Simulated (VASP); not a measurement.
Output of a VASP run:

### OSZICAR
```
       N       E                     dE             d eps       ncg     rms          rms(c)
DAV:   1     0.235766804390E+03    0.23577E+03   -0.13160E+04 13920   0.534E+02
DAV:   2    -0.221538814246E+02   -0.25792E+03   -0.22490E+03 15952   0.184E+02
DAV:   3    -0.348172266227E+02   -0.12663E+02   -0.12280E+02 21128   0.357E+01
DAV:   4    -0.351538828637E+02   -0.33666E+00   -0.33612E+00 16296   0.513E+00
DAV:   5    -0.351575660495E+02   -0.36832E-02   -0.36827E-02 16836   0.506E-01    0.356E+01
DAV:   6    -0.300643492696E+02    0.50932E+01   -0.30711E+00 15552   0.123E+01    0.352E+01
DAV:   7    -0.298232504346E+02    0.24110E+00   -0.51033E-01 16936   0.242E+00    0.249E+01
DAV:   8    -0.297273001009E+02    0.95950E-01   -0.37936E-01 17404   0.237E+00    0.555E+00
DAV:   9    -0.297123912995E+02    0.14909E-01   -0.24700E-02 16016   0.626E-01    0.784E-01
DAV:  10    -0.297121725110E+02    0.21879E-03   -0.29710E-03 16956   0.243E-01    0.256E-01
DAV:  11    -0.297123703179E+02   -0.19781E-03   -0.47943E-04 16228   0.773E-02    0.200E-01
DAV:  12    -0.297124626644E+02   -0.92347E-04   -0.55361E-05 15236   0.270E-02    0.599E-02
DAV:  13    -0.297124662427E+02   -0.35784E-05   -0.35018E-06 17844   0.694E-03    0.842E-03
DAV:  14    -0.297124663853E+02   -0.14253E-06   -0.59572E-07 15240   0.271E-03    0.289E-03
DAV:  15    -0.297124662769E+02    0.10835E-06   -0.31563E-08 15940   0.969E-04    0.121E-03
DAV:  16    -0.297124663018E+02   -0.24852E-07   -0.11594E-08  9516   0.393E-04
   1 F= -.29712466E+02 E0= -.29712466E+02  d E =-.188317E-24
 imaginary and real dielectric function
```

OUTCAR:
```
------------------------ aborting loop because EDIFF is reached ----------------------------------------
  FORCE on cell =-STRESS in cart. coord.  units (eV):
  Direction    XX          YY          ZZ          XY          YZ          ZX
  --------------------------------------------------------------------------------------
  Total       -0.0086771     -0.0086771     -0.0410145      0.0000000     -0.0000000      0.0000000
  in kB       -0.2204941     -0.2204942     -1.0422245      0.0000000     -0.0000001      0.0000000
  external PRESSURE =      -0.4944043 kB  Pullay stress =       0.0000000 kB
  volume of cell :       63.05
      direct lattice vectors                 reciprocal lattice vectors
     1.718845803  0.992376480  6.160585496     0.290892877  0.167947070  0.054107402
    -1.718845803  0.992376480  6.160585496    -0.290892877  0.167947070  0.054107402
     0.000000000 -1.984751971  6.160585497     0.000000000 -0.335894140  0.054107429
 POSITION                                       TOTAL-FORCE (eV/Angst)
 -----------------------------------------------------------------------------------
      0.00000      0.00000      0.00000        -0.000000     -0.000000     -0.000000
      0.00000      0.00000      9.24088         0.000000     -0.000000     -0.000000
      0.00000      0.00000      4.22592        -0.000000      0.000000      0.018247
      0.00000      0.00000     14.25583        -0.000000     -0.000000     -0.018247
 -----------------------------------------------------------------------------------
    total drift:                                0.000000      0.000000     -0.000000
  FREE ENERGIE OF THE ION-ELECTRON SYSTEM (eV)
  ---------------------------------------------------
  free  energy   TOTEN  =       -29.7124663018 eV

  energy  without entropy=      -29.7124663018  energy(sigma->0) =      -29.71246630

 plasma frequency squared (from intraband transitions) (eV^2)
  --------------------------------------------------------------------------------------
       0.000       0.000       0.000
       0.000       0.000       0.000
       0.000       0.000       0.000

 plasma frequency squared (from interband transitions, int dw w eps(2)(w)) (eV^2)
  --------------------------------------------------------------------------------------
     520.507       0.000       0.000       0.000      -0.000      -0.000
      -0.000       0.000     520.507       0.000       0.000       0.000
      -0.000       0.000       0.000       0.000     521.323       0.000
```
(Selected blocks of OUTCAR.)

File POSCAR:
```
KYO2
1
    1.7188458033     0.9923764798     6.1605854958
   -1.7188458033     0.9923764798     6.1605854958
    0.0000000000    -1.9847519705     6.1605854966
K Y O
1 1 2
Direct
  1.0000000000   1.0000000000   1.0000000000
  0.5000000000   0.5000000000   0.5000000000
  0.2286538620   0.2286538620   0.2286538620
  0.7713461380   0.7713461380   0.7713461380
```

Task: Reconstruct the remaining input files.

Result: This is not unique; one that fits is the input of the run itself, PBEsol GGA, plane waves, VASP's PBE PAW potentials (set 64).

### KPOINTS
```
Regular mesh
0
Gamma
10 10 10
0 0 0
```

### INCAR
```
PREC = Accurate
LWAVE = .FALSE.
ENCUT = 520
NEDOS = 1001   ! DOS grid
NELM = 100   ! most electronic steps
ALGO = Normal   ! blocked Davidson
LASPH = .TRUE.   ! aspherical one-centre terms
SIGMA = 0.01
CSHIFT = 0.1
NBANDS = 60
GGA = PS
SYSTEM = KYO2
LREAL = .FALSE.   ! projection in real space or not
LCHARG = .FALSE.
LMAXMIX = 4   ! l cut-off of mixed one-centre charges
ISMEAR = 0
EDIFF = 1E-7   ! SCF stop (eV)
LOPTICS = .TRUE.
```

POTCAR, in this order: K_sv Y_sv O (PBE.64 set). Program: vasp_std.

The structure comes from a computed database's KYO2 entry (R-3m); how it stands against other phases isn't given here. It was relaxed first.
